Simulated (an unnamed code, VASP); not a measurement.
# Cross-check of AlGaN2 between VASP and the unnamed code, part 2 of 3

One calculation is typed for both programs; each brings its own data sets. How far apart do they land? The cell is generated by rule, not measured, and may not be a known phase. The cell is taken from a series of runs on this material, whose earlier steps may have relaxed, scaled, displaced or heated it; both programs get it as it stands.

VASP 6.6.1 and the unnamed code.

So far: The starting structure; VASP: zone-centre phonons, PBEsol.

## Step 2: VASP: zone-centre phonons, PBEsol (continued)

Level of this step: PBEsol; plane waves and PAW (Ga_d, N, Al); invented cell (VASP).

OUTCAR, selected parts (step 2):

```text
ion  position               nearest neighbor table
   1  0.333  0.667  0.001-   3 1.93   3 1.93   3 1.93   2 1.96   4 3.12   4 3.12   4 3.12   4 3.14
                             4 3.14   4 3.14
   2  0.333  0.667  0.386-   4 1.91   4 1.91   4 1.91   1 1.96
   3  0.667  0.333  0.871-   4 1.90   1 1.93   1 1.93   1 1.93
   4  0.667  0.333  0.499-   3 1.90   2 1.91   2 1.91   2 1.91   1 3.12   1 3.12   1 3.12   1 3.14
                             1 3.14   1 3.14

  LATTYP: Found a hexagonal cell.
 ALAT       =     3.1466299913
 C/A-ratio  =     1.6196242212

 Subroutine GETGRP returns: Found  6 space group operations
 (whereof  6 operations were pure point group operations)

The static configuration has the point symmetry C_3v.

 Found     62 irreducible k-points:

   k-points           NKPTS =     62   k-points in BZ     NKDIM =     62   number of bands    NBANDS=     19

   dimension x,y,z NGX =    28 NGY =   28 NGZ =   42
   dimension x,y,z NGXF=    56 NGYF=   56 NGZF=   84

   ENCUT  =  600.0 eV  44.10 Ry    6.64 a.u.   6.28  6.28 10.18*2*pi/ulx,y,z

   NELECT =      26.0000    total number of electrons

 k-points in reciprocal lattice and weights: Automatic mesh
   0.00000000  0.00000000  0.00000000       0.002
   0.11111111  0.00000000  0.00000000       0.012
   0.22222222  0.00000000  0.00000000       0.012
   0.33333333  0.00000000  0.00000000       0.012
   0.44444444  0.00000000  0.00000000       0.012
   0.11111111  0.11111111  0.00000000       0.012
   0.22222222  0.11111111  0.00000000       0.025
   0.33333333  0.11111111  0.00000000       0.025
   0.44444444  0.11111111  0.00000000       0.012
[...]
0.33333333  0.22222222  0.50000000       0.025
   0.33333333  0.33333333  0.50000000       0.004

 average (electrostatic) potential at core
       1 -62.5731       2 -60.9640       3 -61.1956       4 -72.1731

[...]
3.146629991  0.000000000  0.000000000     0.317800314  0.183482097  0.000000000
    -1.573314996  2.725061509  0.000000000     0.000000000  0.366964194  0.000000000
     0.000000000  0.000000000  5.096358149     0.000000000  0.000000000  0.196218549

 POSITION                                       TOTAL-FORCE (eV/Angst)
 -----------------------------------------------------------------------------------
     -0.00000      1.81671      0.00445         0.000000      0.000000     -0.006006
     -0.00000      1.81671      1.96511        -0.000000      0.000000     -0.011851
      1.57331      0.90835      4.43885        -0.000000     -0.000000      0.017128
      1.57331      0.90835      2.54081        -0.000000      0.000000      0.000729
 -----------------------------------------------------------------------------------
    total drift:                               -0.000000     -0.000000      0.000352

 MACROSCOPIC STATIC DIELECTRIC TENSOR (including local field effects in DFT)
 ------------------------------------------------------
           5.088990    -0.000000    -0.000000
          -0.000000     5.088990     0.000000
           0.000000    -0.000000     5.248297
 ------------------------------------------------------

 PIEZOELECTRIC TENSOR (including local field effects)  for field in x, y, z        (C/m^2)
          XX          YY          ZZ          XY          YZ          ZX
  --------------------------------------------------------------------------------
  x    -0.00000     0.00000     0.00000     0.14647    -0.00000     0.45803
  y     0.14647    -0.14647     0.00000     0.00000     0.45803    -0.00000
  z     0.39310     0.39310    -0.71737    -0.00000     0.00000     0.00000

 BORN EFFECTIVE CHARGES (including local field effects) (in |e|, cummulative output)
 ---------------------------------------------------------------------------------
 ion    1
    1     2.60663    -0.00000     0.00000
    2    -0.00000     2.60663    -0.00000
    3     0.00000     0.00000     2.59158
 ion    2
    1    -2.45966     0.00000    -0.00000
    2     0.00000    -2.45966     0.00000
    3     0.00000     0.00000    -2.71408
 ion    3
    1    -2.64432     0.00000     0.00000
    2     0.00000    -2.64432    -0.00000
    3     0.00000     0.00000    -2.67870
 ion    4
    1     2.49734    -0.00000    -0.00000
    2    -0.00000     2.49734    -0.00000
    3    -0.00000     0.00000     2.80120

 Eigenvectors and eigenvalues of the dynamical matrix
 ----------------------------------------------------

   1 f  =   20.957340 THz   131.678849 2PiTHz  699.061604 cm-1    86.672554 meV
             X         Y         Z           dx          dy          dz
     -0.000000  1.816708  0.004445    -0.000000    0.000000    0.003856
     -0.000000  1.816708  1.965106     0.000000   -0.000000    0.582759
      1.573315  0.908354  4.438846     0.000000   -0.000000   -0.798744
      1.573315  0.908354  2.540808    -0.000000    0.000000    0.149618

   2 f  =   19.192369 THz   120.589208 2PiTHz  640.188506 cm-1    79.373223 meV
             X         Y         Z           dx          dy          dz
     -0.000000  1.816708  0.004445    -0.010637    0.016963    0.000000
     -0.000000  1.816708  1.965106     0.436565   -0.696207   -0.000000
      1.573315  0.908354  4.438846     0.007092   -0.011310    0.000000
      1.573315  0.908354  2.540808    -0.302455    0.482336   -0.000000

   3 f  =   19.192369 THz   120.589208 2PiTHz  640.188506 cm-1    79.373223 meV
             X         Y         Z           dx          dy          dz
     -0.000000  1.816708  0.004445    -0.016963   -0.010637    0.000000
     -0.000000  1.816708  1.965106     0.696207    0.436565   -0.000000
      1.573315  0.908354  4.438846     0.011310    0.007092    0.000000
      1.573315  0.908354  2.540808    -0.482336   -0.302455   -0.000000

   4 f  =   17.684435 THz   111.114581 2PiTHz  589.889247 cm-1    73.136913 meV
             X         Y         Z           dx          dy          dz
     -0.000000  1.816708  0.004445     0.000000   -0.000000    0.071882
     -0.000000  1.816708  1.965106     0.000000   -0.000000   -0.672544
      1.573315  0.908354  4.438846    -0.000000    0.000000   -0.371166
      1.573315  0.908354  2.540808    -0.000000    0.000000    0.636201

   5 f  =   16.753276 THz   105.263939 2PiTHz  558.829140 cm-1    69.285952 meV
             X         Y         Z           dx          dy          dz
     -0.000000  1.816708  0.004445     0.196375   -0.313177   -0.000000
     -0.000000  1.816708  1.965106     0.026569   -0.042372    0.000000
      1.573315  0.908354  4.438846    -0.492496    0.785430   -0.000000
      1.573315  0.908354  2.540808     0.019895   -0.031729   -0.000000

   6 f  =   16.753276 THz   105.263939 2PiTHz  558.829140 cm-1    69.285952 meV
             X         Y         Z           dx          dy          dz
     -0.000000  1.816708  0.004445     0.313177    0.196375   -0.000000
     -0.000000  1.816708  1.965106     0.042372    0.026569    0.000000
      1.573315  0.908354  4.438846    -0.785430   -0.492496    0.000000
      1.573315  0.908354  2.540808     0.031729    0.019895   -0.000000

   7 f  =   12.394779 THz    77.878692 2PiTHz  413.445317 cm-1    51.260663 meV
             X         Y         Z           dx          dy          dz
     -0.000000  1.816708  0.004445     0.000000   -0.000000   -0.660020
     -0.000000  1.816708  1.965106    -0.000000    0.000000    0.309652
      1.573315  0.908354  4.438846    -0.000000    0.000000    0.334583
      1.573315  0.908354  2.540808    -0.000000    0.000000    0.597113

   8 f  =    5.443478 THz    34.202380 2PiTHz  181.574878 cm-1    22.512406 meV
             X         Y         Z           dx          dy          dz
     -0.000000  1.816708  0.004445     0.292572   -0.466529   -0.000000
     -0.000000  1.816708  1.965106    -0.243565    0.388383   -0.000000
      1.573315  0.908354  4.438846     0.088985   -0.141893   -0.000000
      1.573315  0.908354  2.540808    -0.359766    0.573675   -0.000000

   9 f  =    5.443478 THz    34.202380 2PiTHz  181.574878 cm-1    22.512406 meV
             X         Y         Z           dx          dy          dz
     -0.000000  1.816708  0.004445    -0.466529   -0.292572   -0.000000
     -0.000000  1.816708  1.965106     0.388383    0.243565   -0.000000
      1.573315  0.908354  4.438846    -0.141893   -0.088985   -0.000000
      1.573315  0.908354  2.540808     0.573675    0.359766   -0.000000

  10 f/i=    0.002627 THz     0.016507 2PiTHz    0.087633 cm-1     0.010865 meV
             X         Y         Z           dx          dy          dz
     -0.000000  1.816708  0.004445     0.000000    0.000000   -0.747792
     -0.000000  1.816708  1.965106     0.000000    0.000000   -0.334950
      1.573315  0.908354  4.438846     0.000000    0.000000   -0.335109
      1.573315  0.908354  2.540808     0.000000    0.000000   -0.465100

  11 f/i=    0.003984 THz     0.025033 2PiTHz    0.132895 cm-1     0.016477 meV
             X         Y         Z           dx          dy          dz
     -0.000000  1.816708  0.004445    -0.720264    0.202308    0.000000
     -0.000000  1.816708  1.965106    -0.322253    0.090514    0.000000
      1.573315  0.908354  4.438846    -0.322651    0.090626    0.000000
      1.573315  0.908354  2.540808    -0.447376    0.125659    0.000000

  12 f/i=    0.003984 THz     0.025033 2PiTHz    0.132895 cm-1     0.016477 meV
             X         Y         Z           dx          dy          dz
     -0.000000  1.816708  0.004445     0.202308    0.720264    0.000000
     -0.000000  1.816708  1.965106     0.090514    0.322253    0.000000
      1.573315  0.908354  4.438846     0.090626    0.322651    0.000000
      1.573315  0.908354  2.540808     0.125659    0.447376    0.000000

 MACROSCOPIC STATIC DIELECTRIC TENSOR IONIC CONTRIBUTION
 ------------------------------------------------------
           3.979705    -0.000000    -0.000000
          -0.000000     3.979705    -0.000000
          -0.000000    -0.000000     4.967783
 ------------------------------------------------------

 ELASTIC MODULI CONTR FROM IONIC RELAXATION (kBar)
 Direction    XX          YY          ZZ          XY          YZ          ZX
 --------------------------------------------------------------------------------
 XX        -657.4648    302.2825    349.7517      0.0000    -43.7637      0.0000
 YY         302.2825   -657.4648    349.7517      0.0000     43.7637     -0.0000
 ZZ         349.7517    349.7517   -698.7644     -0.0000     -0.0000     -0.0000
 XY           0.0000      0.0000     -0.0000   -479.8736     -0.0000    -35.2718
 YZ         -43.7637     43.7637     -0.0000     -0.0000   -149.8366      0.0000
 ZX           0.0000     -0.0000     -0.0000    -35.2718      0.0000   -163.1245
 --------------------------------------------------------------------------------

 PIEZOELECTRIC TENSOR IONIC CONTR  for field in x, y, z        (C/m^2)
          XX          YY          ZZ          XY          YZ          ZX
  --------------------------------------------------------------------------------
  x     0.00000    -0.00000    -0.00000    -0.11499     0.00000    -0.74270
  y    -0.11499     0.11499    -0.00000    -0.00000    -0.72188     0.00000
  z    -0.87623    -0.87623     1.74913     0.00000     0.00000     0.00000
```

(Part 2 of 3 ends here.)

[Lines on the potential files, build, host, timing and source positions are cut from VASP's logs without a mark.]

[Logs are printed without paths, hosts, clocks, repeated set-up lines and the standing remarks that a program may print on its own settings, such as how far it seeks lower states.]

[Hosts, paths, dates, database ids (printed as entryN), source tags and the programs' standing remarks are cut or masked in the printed files.]

[VASP runs that did not converge can be left out without a line of their own.]
